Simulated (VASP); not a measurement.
# CuTe (Imm2) in VASP: single point with PBEsol

Aim: the single point of CuTe with PBEsol.

Everything below comes from runs of VASP 6.6.1. Logs are shortened: lines on timing, memory, paths and dates and some standing lists are left out, and cuts for length are marked.

### 1 The cell of the first run

Symmetry: Imm2, No. 44, orthorhombic system. The conventional cell has a = 4.090 Å, b = 4.090 Å, c = 5.785 Å, α = 90.00°, β = 90.00°, γ = 90.00°. Cu (site symmetry mm2) has 4 Te at 2.39 to 2.63 Å within 3.2 Å. Within 3.2 Å of Te (site symmetry mm2) lie 4 Cu at 2.39 to 2.63 Å.

### 2 Single point, PBEsol, collinear spin (atom 1 (Cu) moved 0.2 Å along z)

File INCAR:

```
PREC = Accurate
ENCUT = 520
EDIFF = 1E-7
ISMEAR = 0
SIGMA = 0.05
LREAL = F
LASPH = T
NELM = 150
ALGO = Normal
ISIF = 2
LWAVE = F
LCHARG = F
ISPIN = 2
MAGMOM = 0.05 0
LORBIT = 11
LMAXMIX = 4
GGA = PS
NBANDS = 20
```

File KPOINTS:

```
regular mesh
0
Gamma
  8 8 8
```

File POSCAR:

```
CuTe
1.0
    0.0000000000      2.8923040508      2.8923040508
    2.8923040508      0.0000000000      2.8923040508
    2.8923040508      2.8923040508      0.0000000000
Cu Te
1 1
Direct
    0.0345745116      0.0345745116     -0.0345745116
    0.2500000000      0.2500000000      0.2500000000
```

Potentials or basis: VASP PAW PBE potentials, release 64 (Cu, Te).

Command:

```
$ cat potpaw_PBE.64/Cu/POTCAR potpaw_PBE.64/Te/POTCAR > POTCAR
$ mpirun -np 1 vasp_std > vasp.out
```

OUTCAR:

```text
PREC = Accurate
   ENCUT = 520
   EDIFF = 1E-7
   ISMEAR = 0
   LREAL = F
   LASPH = T
   NELM = 150
   ISIF = 2
   ISPIN = 2
   LORBIT = 11
   GGA = PS

 ion  position               nearest neighbor table
   1  0.035  0.035  0.965-   2 2.39   2 2.39   2 2.63   2 2.63
   2  0.250  0.250  0.250-   1 2.39   1 2.39   1 2.63   1 2.63

  LATTYP: Found a face centered cubic cell.
 ALAT       =     5.7846081016

  Lattice vectors:

 A1 = (   0.0000000000,   2.8923040508,   2.8923040508)
 A2 = (   2.8923040508,   0.0000000000,   2.8923040508)
 A3 = (   2.8923040508,   2.8923040508,   0.0000000000)

Analysis of symmetry for initial positions (statically):
=====================================================================
 Subroutine PRICEL returns:
 Original cell was already a primitive cell.

 Routine SETGRP: Setting up the symmetry group for a
 face centered cubic supercell.

 Subroutine GETGRP returns: Found  4 space group operations
 (whereof  4 operations were pure point group operations)
 out of a pool of 48 trial point group operations.

The static configuration has the point symmetry C_2v.

Analysis of symmetry for dynamics (positions and initial velocities):
=====================================================================
 Subroutine PRICEL returns:
 Original cell was already a primitive cell.

 Routine SETGRP: Setting up the symmetry group for a
 face centered cubic supercell.

 Subroutine GETGRP returns: Found  4 space group operations
 (whereof  4 operations were pure point group operations)
 out of a pool of 48 trial point group operations.

The dynamic configuration has the point symmetry C_2v.

Analysis of structural, dynamic, and magnetic symmetry:
=====================================================================
 Subroutine PRICEL returns:
 Original cell was already a primitive cell.

 Routine SETGRP: Setting up the symmetry group for a
 face centered cubic supercell.

 Subroutine GETGRP returns: Found  4 space group operations
 (whereof  4 operations were pure point group operations)
 out of a pool of 48 trial point group operations.

The overall configuration has the point symmetry C_2v.

 Subroutine INISYM returns: Found  4 space group operations
 (whereof  4 operations are pure point group operations),
 and found     1 'primitive' translations

[... 116 lines left out ...]
  Fermi-wavevector in a.u.,A,eV,Ry     =   1.155147  2.182911 18.155127  1.334364
  Thomas-Fermi vector in A             =   2.291778
   LORBIT       =     11    0 simple, 1 ext, 2 COOP (PROOUT), +10 PAW based schemes
   GGA     = PS    functional components
   LHFCALC =     F    Hartree Fock is set to
   AEXX    =    0.0000 exact exchange contribution
   IVDW    =     0    specifies the selected vdW correction
   LEPSILON=     F    determine dielectric tensor
   LRPA    =     F    only Hartree local field effects (RPA)
 spin polarized calculation
 Gauss-broadening in eV      SIGMA  =   0.05
  energy-cutoff  :      520.00
  volume of cell :       48.39
 maximum number of plane-waves:      1322
   NGX = 15   NGY = 15   NGZ = 15

 number of electron      16.9999992 magnetization       0.0000161

 number of electron      16.9999992 magnetization      -0.0000019

 Free energy of the ion-electron system (eV)
  ---------------------------------------------------
  ext. energy  EPLUGINS =         0.00000000
  ---------------------------------------------------
  free energy    TOTEN  =        -7.69269479 eV

  energy without entropy =       -7.69106156  energy(sigma->0) =       -7.69187817

 E-fermi :   5.1425     XC(G=0):  -9.8401

 val. band max:        5.1086668994   @ k =   0.1250  -0.2500  -0.1250
 cond. band min:       5.1561044446   @ k =   0.1250   0.0000   0.3750
 fundamental gap:      0.0474375453
 Fermi energy:         5.1425370702

 spin component 1

 k-point     1 :       0.0000    0.0000    0.0000
  band No.  band energies     occupation
      1      -7.1729      1.00000
      2       1.1776      1.00000
      3       1.3416      1.00000
      4       1.6231      1.00000
      5       2.3282      1.00000
      6       2.3929      1.00000
[... 541 lines left out ...]
     19      21.3062      0.00000
     20      22.6115      0.00000

 [... further k-points ...]

 spin component 2

 k-point     1 :       0.0000    0.0000    0.0000
  band No.  band energies     occupation
      1      -7.1729      1.00000
      2       1.1776      1.00000
      3       1.3416      1.00000
      4       1.6231      1.00000
      5       2.3282      1.00000
      6       2.3929      1.00000
[... 541 lines left out ...]
     19      21.3062      0.00000
     20      22.6115      0.00000

 [... further k-points ...]

------------------------ aborting loop because EDIFF is reached ----------------------------------------

  FORCE on cell =-STRESS in cart. coord.  units (eV):
  Direction    XX          YY          ZZ          XY          YZ          ZX
  --------------------------------------------------------------------------------------
  -------------------------------------------------------------------------------------
  Total        0.5975084      0.5975084      0.0739569      1.6930886      0.0000000      0.0000000
  in kB       19.7830292     19.7830292      2.4486554     56.0568187      0.0000000      0.0000000
  external PRESSURE =      14.0049046 kB  Pullay stress =       0.0000000 kB

 VOLUME and BASIS-vectors are now :
 -----------------------------------------------------------------------------
  energy-cutoff  :      520.00
  volume of cell :       48.39
      direct lattice vectors                 reciprocal lattice vectors
     0.000000000  2.892304051  2.892304051    -0.172872558  0.172872558  0.172872558
     2.892304051  0.000000000  2.892304051     0.172872558 -0.172872558  0.172872558
     2.892304051  2.892304051  0.000000000     0.172872558  0.172872558 -0.172872558

 POSITION                                       TOTAL-FORCE (eV/Angst)
 -----------------------------------------------------------------------------------
      2.89230      2.89230      0.20000         0.000000      0.000000     -1.185301
      1.44615      1.44615      1.44615        -0.000000     -0.000000      1.185301
 -----------------------------------------------------------------------------------
    total drift:                               -0.000005     -0.000005      0.000792

  FREE ENERGIE OF THE ION-ELECTRON SYSTEM (eV)
  ---------------------------------------------------
  free  energy   TOTEN  =        -7.6926947889 eV

  energy  without entropy=       -7.6910615611  energy(sigma->0) =       -7.69187817

 total charge

# of ion       s       p       d       tot
------------------------------------------
    1        0.459   0.401   9.178  10.038
    2        1.361   1.991   0.061   3.413
--------------------------------------------------
tot          1.820   2.391   9.240  13.451

 magnetization (x)

# of ion       s       p       d       tot
------------------------------------------
    1        0.000   0.000   0.000   0.000
    2       -0.000   0.000   0.000   0.000
--------------------------------------------------
tot          0.000   0.000   0.000   0.000
```

OSZICAR:

```text
N       E                     dE             d eps       ncg     rms          rms(c)
DAV:   1     0.927081332820E+02    0.92708E+02   -0.62837E+03  7640   0.938E+02
DAV:   2    -0.156169551871E+01   -0.94270E+02   -0.82658E+02  7884   0.203E+02
DAV:   3    -0.878035832725E+01   -0.72187E+01   -0.68941E+01  9436   0.587E+01
DAV:   4    -0.896108855403E+01   -0.18073E+00   -0.18039E+00  9652   0.794E+00
DAV:   5    -0.896755013691E+01   -0.64616E-02   -0.64611E-02 10436   0.168E+00    0.106E+01
DAV:   6    -0.949203072951E+01   -0.52448E+00   -0.17045E+01  8784   0.105E+02    0.897E+00
DAV:   7    -0.771491732982E+01    0.17771E+01   -0.42619E+00 10104   0.519E+01    0.217E+00
DAV:   8    -0.770877690426E+01    0.61404E-02   -0.34682E-01 11312   0.125E+01    0.152E+00
DAV:   9    -0.769297542459E+01    0.15801E-01   -0.70656E-02 11740   0.550E+00    0.727E-01
DAV:  10    -0.769348575952E+01   -0.51033E-03   -0.20709E-03 11676   0.619E-01    0.557E-01
DAV:  11    -0.769283023780E+01    0.65552E-03   -0.62213E-04 10904   0.674E-01    0.126E-01
DAV:  12    -0.769268984975E+01    0.14039E-03   -0.47224E-04 11012   0.549E-01    0.241E-02
DAV:  13    -0.769269573456E+01   -0.58848E-05   -0.66441E-05  8728   0.412E-02    0.119E-02
DAV:  14    -0.769269504244E+01    0.69212E-06   -0.27082E-06  9092   0.139E-02    0.104E-02
DAV:  15    -0.769269470011E+01    0.34233E-06   -0.94285E-07 10132   0.199E-02    0.536E-03
DAV:  16    -0.769269478887E+01   -0.88756E-07   -0.44626E-08  5524   0.413E-03
   1 F= -.76926948E+01 E0= -.76918782E+01  d E =-.163323E-02  mag=     0.0000
```

Run time: 3 min. Hardware: 1 thread of Intel Xeon Platinum 8488C (Sapphire Rapids), shared host; peak memory 0.29 GiB.

What came out:

| Property | Result |
| --- | --- |
| Free energy | -7.6927 eV |
| Pressure | 1.4 GPa |
| Largest force | 1.185 eV/Å |
| Net moment | 0.00 μB per cell |
| Valence electrons inside the program's atomic spheres | Cu 10.04; Te 3.41 |

Forces in eV/Å, atoms in the order of the input:
```
Cu   0.000  0.000 -1.185
Te   0.000  0.000  1.185
```

Stress tensor (GPa, compression positive):
```
1.98 5.61 0.00
5.61 1.98 0.00
0.00 0.00 0.24
```

Caveat: the cell differs from its parent crystal (atom 1 (Cu) moved 0.2 Å along z); the PAW data sets were made with another functional, which shifts forces and pressure a little; spin-orbit coupling is left out, which moves the levels of the heavy elements.
